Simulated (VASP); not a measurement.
# LiFeSe2Cl6 (Fm-3m) in VASP: a series of runs, part 2 of 2

VASP 6.6.1. Earlier steps stand in the parts before.

## Step 3: Single point, PBE

INCAR reads:

```
SYSTEM = LiFeSe2Cl6
ALGO = Fast ; EDIFF = 1E-7
ENCUT = 520 ; GGA = PE
ISIF = 2 ; ISMEAR = -1
LASPH = .True. ; LCHARG = .False.
LREAL = .False. ; LWAVE = .False.
NBANDS = 44 ; NELM = 100
PREC = Accurate ; SIGMA = 0.1
```

KPOINTS reads:

```
k-points
0
Gamma
  4 4 4
  0 0 0
```

POSCAR reads:

```
LiFeSe2Cl6
1.0
    0.0000000000      4.8359149300      4.8359149300
    4.8359149300      0.0000000000      4.8359149300
    4.8359149300      4.8359149300      0.0000000000
Se Fe Cl Li
2 1 6 1
Direct
    0.7500000000      0.7500000000      0.7500000000
    0.2500000000      0.2500000000      0.2500000000
    0.0000000000      0.0000000000      0.0000000000
    0.7696000000      0.7696000000      0.2304000000
    0.2304000000      0.2304000000      0.7696000000
    0.2304000000      0.7696000000      0.7696000000
    0.7696000000      0.2304000000      0.2304000000
    0.7696000000      0.2304000000      0.7696000000
    0.2304000000      0.7696000000      0.2304000000
    0.5000000000      0.5000000000      0.5000000000
```

Potentials or basis: VASP PAW PBE potentials, release 64 (Se, Fe, Cl, Li_sv).

Started as:

```bash
> cat potpaw_PBE.64/Se/POTCAR potpaw_PBE.64/Fe/POTCAR potpaw_PBE.64/Cl/POTCAR potpaw_PBE.64/Li_sv/POTCAR > POTCAR
> mpirun -np 1 vasp_std > vasp.out
```

OUTCAR:

```text
SYSTEM = LiFeSe2Cl6
   EDIFF = 1E-7
   ENCUT = 520
   GGA = PE
   ISIF = 2
   ISMEAR = -1
   LASPH = .True.
   LREAL = .False.
   NELM = 100
   PREC = Accurate

 ion  position               nearest neighbor table
   1  0.750  0.750  0.750-
   2  0.250  0.250  0.250-
   3  0.000  0.000  0.000-   4 2.23   5 2.23   6 2.23   7 2.23   8 2.23   9 2.23
   4  0.770  0.770  0.230-   3 2.23  10 2.61
   5  0.230  0.230  0.770-   3 2.23  10 2.61
   6  0.230  0.770  0.770-   3 2.23  10 2.61
   7  0.770  0.230  0.230-   3 2.23  10 2.61
   8  0.770  0.230  0.770-   3 2.23  10 2.61
   9  0.230  0.770  0.230-   3 2.23  10 2.61
  10  0.500  0.500  0.500-   4 2.61   5 2.61   6 2.61   7 2.61   8 2.61   9 2.61

  LATTYP: Found a face centered cubic cell.
 ALAT       =     9.6718298600

  Lattice vectors:

 A1 = (   0.0000000000,   4.8359149300,   4.8359149300)
 A2 = (   4.8359149300,   0.0000000000,   4.8359149300)
 A3 = (   4.8359149300,   4.8359149300,   0.0000000000)

Analysis of symmetry for initial positions (statically):
=====================================================================
 Subroutine PRICEL returns:
 Original cell was already a primitive cell.

 Routine SETGRP: Setting up the symmetry group for a
 face centered cubic supercell.

 Subroutine GETGRP returns: Found 48 space group operations
 (whereof 48 operations were pure point group operations)
 out of a pool of 48 trial point group operations.

The static configuration has the point symmetry O_h .

Analysis of symmetry for dynamics (positions and initial velocities):
=====================================================================
 Subroutine PRICEL returns:
 Original cell was already a primitive cell.

 Routine SETGRP: Setting up the symmetry group for a
 face centered cubic supercell.

 Subroutine GETGRP returns: Found 48 space group operations
 (whereof 48 operations were pure point group operations)
 out of a pool of 48 trial point group operations.

The dynamic configuration has the point symmetry O_h .

 Subroutine INISYM returns: Found 48 space group operations
 (whereof 48 operations are pure point group operations),
 and found     1 'primitive' translations

----------------------------------------------------------------------------------------

                                     Primitive cell

  volume of cell :     226.1861

  direct lattice vectors                    reciprocal lattice vectors
     0.000000000  4.835914930  4.835914930    -0.103393051  0.103393051  0.103393051
     4.835914930  0.000000000  4.835914930     0.103393051 -0.103393051  0.103393051
     4.835914930  4.835914930  0.000000000     0.103393051  0.103393051 -0.103393051

  length of vectors
     6.839016480  6.839016480  6.839016480     0.179082018  0.179082018  0.179082018

  position of ions in fractional coordinates (direct lattice)
     0.750000000  0.750000000  0.750000000
     0.250000000  0.250000000  0.250000000
     0.000000000  0.000000000  0.000000000
     0.769600000  0.769600000  0.230400000
     0.230400000  0.230400000  0.769600000
[... 51 lines left out ...]
  0.500000  0.250000  0.000000     24.000000
 -0.250000  0.250000  0.000000     12.000000
  0.500000  0.500000  0.000000      3.000000
 -0.250000  0.500000  0.250000      6.000000
   k-points           NKPTS =      8   k-points in BZ     NKDIM =      8   number of bands    NBANDS=     44
   number of dos      NEDOS =    301   number of ions     NIONS =     10
   total plane-waves  NPLWV = 157464
   dimension x,y,z NGX =    54 NGY =   54 NGZ =   54
   dimension x,y,z NGXF=   108 NGYF=  108 NGZF=  108
   ions per type =               2   1   6   1
   NGX,Y,Z   is equivalent  to a cutoff of  13.13, 13.13, 13.13 a.u.
   NGXF,Y,Z  is equivalent  to a cutoff of  26.25, 26.25, 26.25 a.u.
 SYSTEM =  LiFeSe2Cl6
   PREC   = accura    normal or accurate (medium, high low for compatibility)
   ISTART =      0    job   : 0-new  1-cont  2-samecut
   ICHARG =      2    charge: 1-file 2-atom 10-const
   ISPIN  =      1    spin polarized calculation?
   LNONCOLLINEAR =      F non collinear calculations
   LSORBIT =      F    spin-orbit coupling
   LASPH  =      T    aspherical Exc in radial PAW
   ENCUT  =  520.0 eV  38.22 Ry    6.18 a.u.  12.72 12.72 12.72*2*pi/ulx,y,z
   NELM   =    100;   NELMIN=  2; NELMDL= -5     # of ELM steps
   EDIFF  = 0.1E-06   stopping-criterion for ELM
   LREAL  =      F    real-space projection
   EDIFFG = 0.1E-05   stopping-criterion for IOM
   NSW    =      0    number of steps for IOM
   IBRION =     -1    ionic relax: 0-MD 1-quasi-New 2-CG
   NFREE  =      0    steps in history (QN), initial steepest desc. (CG)
   ISIF   =      2    stress and relaxation
   ISYM   =      2    0-nonsym 1-usesym 2-fastsym
   POTIM  = 0.5000    time-step for ionic-motion
   TEBEG  =    0.0;   TEEND  =   0.0 temperature during run
   PSTRESS=    0.0 pullay stress
   NELECT =      65.0000    total number of electrons
   NUPDOWN=      -1.0000    fix difference up-down
   EMIN   =  10.00;   EMAX   =-10.00  energy-range for DOS
   EFERMI =   0.00;   METHOD = LEGACY
   ISMEAR =    -1;   SIGMA  =   0.10  broadening in eV -4-tet -1-fermi 0-gaus
   EFERMI_NEDOS =   21; number of points for ismear=-14 and -15
   IALGO  =     68    algorithm
   IMIX   =      4    mixing-type and parameters
     AMIX     =   0.40;   BMIX     =  1.00
     AMIX_MAG =   1.60;   BMIX_MAG =  1.00
  volume/ion in A,a.u.               =      22.62       152.64
  Fermi-wavevector in a.u.,A,eV,Ry     =   1.080332  2.041532 15.879598  1.167118
  Thomas-Fermi vector in A             =   2.216320
   LORBIT       =      0    0 simple, 1 ext, 2 COOP (PROOUT), +10 PAW based schemes
   GGA     = PE    functional components
   LHFCALC =     F    Hartree Fock is set to
   AEXX    =    0.0000 exact exchange contribution
   IVDW    =     0    specifies the selected vdW correction
   LEPSILON=     F    determine dielectric tensor
   LRPA    =     F    only Hartree local field effects (RPA)
 non-spin polarized calculation
 RMM-DIIS sequential band-by-band and
  energy-cutoff  :      520.00
  volume of cell :      226.19
 maximum number of plane-waves:      6116
 NGX is ok and might be reduce to    54
   NGX = 25   NGY = 25   NGZ = 25

 number of electron      64.9999985 magnetization

 Free energy of the ion-electron system (eV)
  ---------------------------------------------------
  ext. energy  EPLUGINS =         0.00000000
  ---------------------------------------------------
  free energy    TOTEN  =       -29.72561026 eV

  energy without entropy =      -29.36169696  energy(sigma->0) =      -29.54365361

 E-fermi :   1.7723     XC(G=0):  -8.9579

 val. band max:        1.7719875883   @ k =   0.5000   0.2500   0.0000
 cond. band min:       1.8595728789   @ k =  -0.2500   0.5000   0.2500
 fundamental gap:      0.0875852906
 Fermi energy:         1.7723458925

 k-point     1 :       0.0000    0.0000    0.0000
  band No.  band energies     occupation
      1     -44.3585      2.00000
      2     -13.8363      2.00000
      3     -12.8866      2.00000
      4     -12.8866      2.00000
      5     -12.8866      2.00000
      6     -12.6161      2.00000
[... 365 lines left out ...]
     43      10.7573      0.00000
     44      10.8703      0.00000

------------------------ aborting loop because EDIFF is reached ----------------------------------------

  FORCE on cell =-STRESS in cart. coord.  units (eV):
  Direction    XX          YY          ZZ          XY          YZ          ZX
  --------------------------------------------------------------------------------------
  -------------------------------------------------------------------------------------
  Total       -2.6386313     -2.6386313     -2.6386313     -0.0000000     -0.0000000      0.0000000
  in kB      -18.6906041    -18.6906041    -18.6906041     -0.0000000     -0.0000000      0.0000000
  external PRESSURE =     -18.6906041 kB  Pullay stress =       0.0000000 kB

 VOLUME and BASIS-vectors are now :
 -----------------------------------------------------------------------------
  energy-cutoff  :      520.00
  volume of cell :      226.19
      direct lattice vectors                 reciprocal lattice vectors
     0.000000000  4.835914930  4.835914930    -0.103393051  0.103393051  0.103393051
     4.835914930  0.000000000  4.835914930     0.103393051 -0.103393051  0.103393051
     4.835914930  4.835914930  0.000000000     0.103393051  0.103393051 -0.103393051

 POSITION                                       TOTAL-FORCE (eV/Angst)
 -----------------------------------------------------------------------------------
      7.25387      7.25387      7.25387        -0.000000     -0.000000      0.000000
      2.41796      2.41796      2.41796         0.000000      0.000000      0.000000
      0.00000      0.00000      0.00000        -0.000000      0.000000      0.000000
      4.83591      4.83591      7.44344        -0.000000      0.000000     -0.163520
      4.83591      4.83591      2.22839        -0.000000      0.000000      0.163520
      7.44344      4.83591      4.83591        -0.163520      0.000000      0.000000
      2.22839      4.83591      4.83591         0.163520      0.000000      0.000000
      4.83591      7.44344      4.83591        -0.000000     -0.163520      0.000000
      4.83591      2.22839      4.83591        -0.000000      0.163520      0.000000
      4.83591      4.83591      4.83591         0.000000     -0.000000      0.000000
 -----------------------------------------------------------------------------------
    total drift:                               -0.000000     -0.000000      0.000000

  FREE ENERGIE OF THE ION-ELECTRON SYSTEM (eV)
  ---------------------------------------------------
  free  energy   TOTEN  =       -29.7256102560 eV

  energy  without entropy=      -29.3616969645  energy(sigma->0) =      -29.54365361
```

It took 4.7 min on 1 thread of Intel Xeon Platinum 8488C (Sapphire Rapids), shared host; peak memory 0.43 GiB.

What came out:

```
Free energy            : -29.7256 eV
Largest force          : 0.164 eV/Å
Band gap on the k mesh : none (metal or under the smearing width)
```

Forces on the atoms (eV/Å):
```
Se   0.000  0.000  0.000
Se   0.000  0.000  0.000
Fe   0.000  0.000  0.000
Cl   0.000  0.000 -0.164
Cl   0.000  0.000  0.164
Cl  -0.164  0.000  0.000
Cl   0.164  0.000  0.000
Cl   0.000 -0.164  0.000
Cl   0.000  0.164  0.000
Li   0.000  0.000  0.000
```

Caveat: the cutoff is under 1.25 times the usual one of these potentials, so pressure, stress and relaxed cells hold a basis-set (Pulay) error; an odd number of electrons without spin polarisation forces a metal; a magnetic or distorted state may lie lower; the run has no spin polarisation; semilocal functionals often make such compounds metallic where correlation or magnetic order opens a gap, which also shifts bond lengths. With open d or f shells a metallic result of PBE can be an artefact of self-interaction; +U or a hybrid may open a gap.
